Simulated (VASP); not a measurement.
These are PBE GGA, VASP's PBE PAW potentials (set 64) (plane waves; VASP) values and carry that method's errors.

Input for VASP

**INCAR**
```
SYSTEM = C
PREC = Accurate
ENCUT = 520
EDIFF = 1E-6
NELM = 100
ALGO = Normal
LREAL = .FALSE.
LASPH = .TRUE.
ISMEAR = 0
SIGMA = 0.05
GGA = PE
LWAVE = .FALSE.
LCHARG = .FALSE.
ISIF = 2
NELECT = 16.1
```

### KPOINTS
```
K-points
0
gamma
 13 13 4
```

File POSCAR:
```
C
2.5091990
  0.5000001993  -0.8660253730   0.0000000000
  0.5000001993   0.8660253730   0.0000000000
  0.0000000000   0.0000000000   2.7276433635
C
4
Cart
  0.0000000000   0.0000000000   0.6819108409
  0.0000000000   0.0000000000   2.0457325226
  0.5000001993   0.2886757017   0.6819108409
  0.5000001993  -0.2886757017   2.0457325226
```

POTCAR, in this order: C (PBE.64 set). Program: vasp_std.

The cell holds 0.1 extra electron, with a uniform compensating background. Its energy and pressure therefore depend on the zero chosen for the average potential and can't be compared directly with those of neutral graphite.

Question: What does the run give for the energy per atom (σ→0), pressure, band gap (on the k-mesh)?

Answer: 
| Item | Result |
|---|---|
| energy per atom (σ→0) | -9.076 eV/atom |
| band gap (on the k-mesh) | none (metal, semimetal or under 0.01 eV) |
| pressure | -7.84 GPa |

OSZICAR:
```
...
DAV:   6    -0.367914205107E+02    0.16569E+01   -0.17208E+00  1740   0.888E+00    0.488E+00
DAV:   7    -0.362953128118E+02    0.49611E+00   -0.17228E+00  1800   0.909E+00    0.131E+00
DAV:   8    -0.363025225431E+02   -0.72097E-02   -0.46215E-02  1728   0.149E+00    0.754E-02
DAV:   9    -0.363027419750E+02   -0.21943E-03   -0.66994E-04  1936   0.224E-01    0.515E-02
DAV:  10    -0.363029523313E+02   -0.21036E-03   -0.20549E-04  1844   0.123E-01    0.128E-02
DAV:  11    -0.363029536990E+02   -0.13677E-05   -0.48444E-06  1936   0.181E-02    0.258E-03
DAV:  12    -0.363029543176E+02   -0.61861E-06   -0.10966E-06  1616   0.892E-03
   1 F= -.36302954E+02 E0= -.36302729E+02  d E =-.451122E-03
```

The compound is C in the graphite structure. The cell was not relaxed at this level, and is slightly stretched against real graphite, both in the plane and along c. The pressure is an average over a strongly anisotropic stress. The run is one of a series of settings (ISMEAR = 0, NELECT = 16.1, SIGMA = 0.05 against the base run), some of them coarse on purpose.
